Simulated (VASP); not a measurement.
# LaCuSeO (P1) in VASP: single point with PBE+U

Aim: the single point of LaCuSeO with PBE+U.

Program: VASP 6.6.1. These are calculated values, not measurements. Logs are shortened: lines on timing, memory, paths and dates and some standing lists are left out, and cuts for length are marked.

### Step 1. The structure

The typed cell holds 8 atoms: a = 4.256 Å, b = 4.204 Å, c = 8.564 Å, α = 91.36°, β = 95.76°, γ = 90.37°.

The cell was built by a generator and needn't be a form met in nature.

### Step 2. Single point, PBE+U

Contents of INCAR:

```
  PREC = Accurate
  ENCUT = 520
  EDIFF = 1E-6
  ISMEAR = -1
  SIGMA = 0.0321
  LREAL = False
  LASPH = True
  NELM = 150
  ALGO = Normal
  ISIF = 2
  LWAVE = False
  LCHARG = True
  LMAXMIX = 6
  LDAU = True
  LDAUTYPE = 2
  LDAUL = 2 -1 -1 -1
  LDAUU = 5.81 0 0 0
  LDAUJ = 0 0 0 0
  LDAUPRINT = 1
  GGA = PE
  LELF = True
  LVHAR = True
  NBANDS = 44
```

Contents of KPOINTS:

```
Automatic mesh
0
Gamma
  4 4 2
  0 0 0.5
```

Contents of POSCAR:

```
LaCuSeO
1.0
    4.2513150000     -0.0148650000     -0.2062910000
   -0.0148650000      4.2032250000     -0.0487240000
   -0.4462230000     -0.1053940000      8.5512520000
Cu La Se O
2 2 2 2
Direct
    0.2270210000      0.7890640000      0.5000740000
    0.7586260000      0.2393690000      0.4993680000
    0.2334260000      0.2555280000      0.1471360000
    0.7587040000      0.7272690000      0.8535160000
    0.2411950000      0.2638080000      0.6738520000
    0.7451520000      0.7516090000      0.3249800000
    0.2470790000      0.7587270000      0.0103830000
    0.7322580000      0.2676800000      0.0007550000
```

Potentials or basis: VASP PAW PBE potentials, release 64 (Cu, La, Se, O).

Started as:

```bash
cat potpaw_PBE.64/Cu/POTCAR potpaw_PBE.64/La/POTCAR potpaw_PBE.64/Se/POTCAR potpaw_PBE.64/O/POTCAR > POTCAR
mpirun -np 1 vasp_std > vasp.out
```

OUTCAR:

```text
PREC = Accurate
   ENCUT = 520
   EDIFF = 1E-6
   ISMEAR = -1
   LREAL = False
   LASPH = True
   NELM = 150
   ISIF = 2
   GGA = PE

 ion  position               nearest neighbor table
   1  0.227  0.789  0.500-   6 2.42   5 2.46   5 2.69   2 2.76   6 2.79
   2  0.759  0.239  0.499-   5 2.42   6 2.50   6 2.65   1 2.76   5 2.78
   3  0.233  0.256  0.147-   8 2.36   7 2.37   7 2.45   8 2.57
   4  0.759  0.727  0.854-   8 2.34   7 2.36   8 2.58   7 2.67   5 3.18
   5  0.241  0.264  0.674-   2 2.42   1 2.46   1 2.69   2 2.78   4 3.18
   6  0.745  0.752  0.325-   1 2.42   2 2.50   2 2.65   1 2.79
   7  0.247  0.759  0.010-   4 2.36   3 2.37   3 2.45   4 2.67
   8  0.732  0.268  0.001-   4 2.34   3 2.36   3 2.57   4 2.58

  LATTYP: Found a triclinic cell.
 ALAT       =     9.1723258472
 B/A-ratio  =     0.4640418497
 C/A-ratio  =     0.4582843817
 COS(alpha) =     0.0064625237
 COS(beta)  =     0.0251227739
 COS(gamma) =     0.3703056514

  Lattice vectors:

 A1 = (  -3.8050920000,   0.1202590000,  -8.3449610000)
 A2 = (  -4.2513150000,   0.0148650000,   0.2062910000)
 A3 = (  -0.0148650000,   4.2032250000,  -0.0487240000)

Analysis of symmetry for initial positions (statically):
=====================================================================
 Subroutine PRICEL returns:
 Original cell was already a primitive cell.

 Routine SETGRP: Setting up the symmetry group for a
 triclinic supercell.

 Subroutine GETGRP returns: Found  1 space group operations
 (whereof  1 operations were pure point group operations)
 out of a pool of  2 trial point group operations.

The static configuration has the point symmetry C_1 .

Analysis of symmetry for dynamics (positions and initial velocities):
=====================================================================
 Subroutine PRICEL returns:
 Original cell was already a primitive cell.

 Routine SETGRP: Setting up the symmetry group for a
 triclinic supercell.

[... 198 lines left out ...]
 -0.0005  0.0000  0.0013  0.9483 -0.0034
 -0.0005  0.0024  0.0006 -0.0034  0.9492

 occupancies and eigenvectors

  o =  0.9438  v = -0.1734  0.4420  0.3167 -0.5615 -0.5992  0.0000  0.0000  0.0000  0.0000  0.0000      0.0000  0.0000  0.0000  0.0000  0.0000  0.0000  0.0000  0.0000  0.0000  0.0000
  o =  0.9438  v =  0.0000  0.0000  0.0000  0.0000  0.0000 -0.1734  0.4420  0.3167 -0.5615 -0.5992      0.0000  0.0000  0.0000  0.0000  0.0000  0.0000  0.0000  0.0000  0.0000  0.0000
  o =  0.9479  v =  0.2602 -0.7637  0.2657 -0.5277 -0.0037  0.0000  0.0000  0.0000  0.0000  0.0000      0.0000  0.0000  0.0000  0.0000  0.0000  0.0000  0.0000  0.0000  0.0000  0.0000
  o =  0.9479  v =  0.0000  0.0000  0.0000  0.0000  0.0000  0.2602 -0.7637  0.2657 -0.5277 -0.0037      0.0000  0.0000  0.0000  0.0000  0.0000  0.0000  0.0000  0.0000  0.0000  0.0000
  o =  0.9490  v = -0.0213  0.1137  0.9029  0.2774  0.3072  0.0000  0.0000  0.0000  0.0000  0.0000      0.0000  0.0000  0.0000  0.0000  0.0000  0.0000  0.0000  0.0000  0.0000  0.0000
  o =  0.9490  v =  0.0000  0.0000  0.0000  0.0000  0.0000 -0.0213  0.1137  0.9029  0.2774  0.3072      0.0000  0.0000  0.0000  0.0000  0.0000  0.0000  0.0000  0.0000  0.0000  0.0000
  o =  0.9516  v =  0.0000  0.0000  0.0000  0.0000  0.0000 -0.9039 -0.1710 -0.0410 -0.2212  0.3210      0.0000  0.0000  0.0000  0.0000  0.0000  0.0000  0.0000  0.0000  0.0000  0.0000
  o =  0.9516  v = -0.9039 -0.1710 -0.0410 -0.2212  0.3210  0.0000  0.0000  0.0000  0.0000  0.0000      0.0000  0.0000  0.0000  0.0000  0.0000  0.0000  0.0000  0.0000  0.0000  0.0000
  o =  0.9530  v = -0.2910 -0.4234  0.1103  0.5295 -0.6660  0.0000  0.0000  0.0000  0.0000  0.0000      0.0000  0.0000  0.0000  0.0000  0.0000  0.0000  0.0000  0.0000  0.0000  0.0000
  o =  0.9530  v =  0.0000  0.0000  0.0000  0.0000  0.0000 -0.2910 -0.4234  0.1103  0.5295 -0.6660      0.0000  0.0000  0.0000  0.0000  0.0000  0.0000  0.0000  0.0000  0.0000  0.0000

 number of electron      67.9999989 magnetization

 Free energy of the ion-electron system (eV)
  ---------------------------------------------------
  ext. energy  EPLUGINS =         0.00000000
  ---------------------------------------------------
  free energy    TOTEN  =       -46.35796921 eV

  energy without entropy =      -46.35796921  energy(sigma->0) =      -46.35796921

 E-fermi :   6.5379     XC(G=0): -10.3191

 val. band max:        5.7997674033   @ k =   0.0000   0.0000   0.2500
 cond. band min:       7.8349607451   @ k =   0.0000   0.0000   0.2500
 fundamental gap:      2.0351933418
 Fermi energy:         6.5379305644

 k-point     1 :       0.0000    0.0000    0.2500
  band No.  band energies     occupation
      1     -25.7698      2.00000
      2     -25.5356      2.00000
      3     -12.1759      2.00000
      4     -11.1106      2.00000
      5      -9.5010      2.00000
      6      -9.4641      2.00000
[... 741 lines left out ...]
     43       9.2746      0.00000
     44       9.3306      0.00000

------------------------ aborting loop because EDIFF is reached ----------------------------------------

  FORCE on cell =-STRESS in cart. coord.  units (eV):
  Direction    XX          YY          ZZ          XY          YZ          ZX
  --------------------------------------------------------------------------------------
  -------------------------------------------------------------------------------------
  Total       -4.6018107     -4.5523834     -0.5503886      0.3000479      0.8902693      4.8420713
  in kB      -48.3809295    -47.8612775     -5.7864858      3.1545402      9.3598059     50.9068983
  external PRESSURE =     -34.0095643 kB  Pullay stress =       0.0000000 kB

 VOLUME and BASIS-vectors are now :
 -----------------------------------------------------------------------------
  energy-cutoff  :      520.00
  volume of cell :      152.39
      direct lattice vectors                 reciprocal lattice vectors
     4.251315000 -0.014865000 -0.206291000     0.235822461  0.000976791  0.012317770
    -0.014865000  4.203225000 -0.048724000     0.000976791  0.237950597  0.002983707
    -0.446223000 -0.105394000  8.551252000     0.005694563  0.001379378  0.117256096

 POSITION                                       TOTAL-FORCE (eV/Angst)
 -----------------------------------------------------------------------------------
      0.73026      3.26053      4.19098         0.253089     -0.183668      0.035549
      2.99877      0.94221      4.10206        -0.255116      0.089000     -0.136411
      0.92291      1.05506      1.19759         0.554849      0.081131     -0.878501
      2.83382      2.95564      7.10668        -0.576407      0.410812      1.268505
      0.72079      1.03424      5.69967         0.293880      0.061775     -0.181778
      3.01169      3.11385      2.58865        -0.290703     -0.035536      0.467490
      1.03450      3.18433      0.00085        -0.532773     -0.110711     -0.403485
      3.10874      1.11415     -0.15764         0.553182     -0.312803     -0.171369
 -----------------------------------------------------------------------------------
    total drift:                               -0.000347     -0.000583      0.000655

  FREE ENERGIE OF THE ION-ELECTRON SYSTEM (eV)
  ---------------------------------------------------
  free  energy   TOTEN  =       -46.3579692114 eV

  energy  without entropy=      -46.3579692114  energy(sigma->0) =      -46.35796921
```

OSZICAR:

```text
N       E                     dE             d eps       ncg     rms          rms(c)
DAV:   1     0.764850721362E+03    0.76485E+03   -0.26673E+04  1416   0.228E+03
[... 11 lines left out ...]
DAV:  13    -0.463582323304E+02    0.96431E-03   -0.35731E-03  2632   0.477E-01    0.152E-01
DAV:  14    -0.463579474256E+02    0.28490E-03   -0.43163E-03  2520   0.370E-01    0.216E-02
DAV:  15    -0.463579845129E+02   -0.37087E-04   -0.31445E-04  2496   0.172E-01    0.303E-02
DAV:  16    -0.463579852820E+02   -0.76903E-06   -0.31986E-05  2616   0.642E-02    0.312E-02
DAV:  17    -0.463579689390E+02    0.16343E-04   -0.70670E-05  2504   0.620E-02    0.737E-03
DAV:  18    -0.463579695371E+02   -0.59816E-06   -0.25470E-05  2672   0.381E-02    0.463E-03
DAV:  19    -0.463579692114E+02    0.32574E-06   -0.33449E-06  1696   0.146E-02
   1 F= -.46357969E+02 E0= -.46357969E+02  d E =-.153774E-10
```

Run time: 1.9 min. Hardware: 1 thread of Intel Xeon Platinum 8488C (Sapphire Rapids), shared host; peak memory 0.31 GiB.

Results:

```
Free energy            : -46.3580 eV
Pressure               : -3.4 GPa
Largest force          : 1.453 eV/Å
Band gap on the k mesh : 2.04 eV, direct
```

Forces on the atoms (eV/Å):
```
Cu   0.253 -0.184  0.036
Cu  -0.255  0.089 -0.136
La   0.555  0.081 -0.879
La  -0.576  0.411  1.269
Se   0.294  0.062 -0.182
Se  -0.291 -0.036  0.467
O   -0.533 -0.111 -0.403
O    0.553 -0.313 -0.171
```

Stress tensor (GPa, compression positive):
```
-4.84  0.32  5.09
 0.32 -4.79  0.94
 5.09  0.94 -0.58
```

Eigenvalues of the final occupation matrices:
| site | spin | trace | eigenvalues |
| --- | --- | --- | --- |
| site 1 d | 1 | 4.75 | 0.94 0.95 0.95 0.95 0.95 |
| site 1 d | 2 | 4.75 | 0.94 0.95 0.95 0.95 0.95 |
| site 2 d | 1 | 4.75 | 0.94 0.95 0.95 0.95 0.95 |
| site 2 d | 2 | 4.75 | 0.94 0.95 0.95 0.95 0.95 |

Caveat: spin-orbit coupling is left out, which moves the levels of the heavy elements; forces of over 1 eV/Å show positions far from the minimum, so gaps and moduli don't describe the material at rest.
